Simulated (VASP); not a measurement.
Calculation: PBE GGA, VASP's PBE PAW potentials (set 64) (plane waves; VASP 6.6.1).

A VASP calculation is set up with these files.

File POSCAR:
```
KCl
1
    0.0000000000     3.1919840206     3.1919840206
    3.1919840206     0.0000000000     3.1919840206
    3.1919840206     3.1919840206     0.0000000000
K Cl
1 1
Direct
 -0.0078321194   0.0078321194  -0.0078321194
  0.5000000000   0.5000000000   0.5000000000
```

File KPOINTS:
```
Automatic mesh
0
Gamma
8 8 8
0 0 0
```

**INCAR**
```
SYSTEM=KCl
PREC=Accurate; ENCUT=480; LREAL=.False.
LASPH=.True.
EDIFF=1E-7; NELM=100; ALGO=Normal
ISMEAR=0; SIGMA=0.05
GGA=PE
ISIF=2
LWAVE=.False.; LCHARG=.False.
```

POTCAR, in this order: K_sv Cl (PBE.64 set). Program: vasp_std.

Task: Predict the energy per atom (σ→0), largest force, band gap (on the k-mesh).

Result: 
```
Property                           Value
------------------------  --------------
energy per atom (σ→0)     -3.405 eV/atom
band gap (on the k-mesh)         5.04 eV
largest force                 0.055 eV/Å
```

File OSZICAR:
```
...
DAV:   8    -0.680767773887E+01   -0.12996E-01   -0.21570E-02  1920   0.124E+00    0.187E-01
DAV:   9    -0.680857117971E+01   -0.89344E-03   -0.14538E-03  1864   0.261E-01    0.105E-01
DAV:  10    -0.680927223282E+01   -0.70105E-03   -0.69095E-04  1628   0.210E-01    0.122E-02
DAV:  11    -0.680928519706E+01   -0.12964E-04   -0.21268E-05  1988   0.337E-02    0.648E-03
DAV:  12    -0.680928893480E+01   -0.37377E-05   -0.56968E-06  1720   0.181E-02    0.288E-03
DAV:  13    -0.680928908511E+01   -0.15031E-06   -0.58394E-07  1876   0.607E-03    0.514E-04
DAV:  14    -0.680928917301E+01   -0.87905E-07   -0.92998E-08  1652   0.250E-03
   1 F= -.68092892E+01 E0= -.68092892E+01  d E =-.350876E-11
```

The compound is KCl in the rock salt structure. This cell was strained or had an atom moved on purpose.
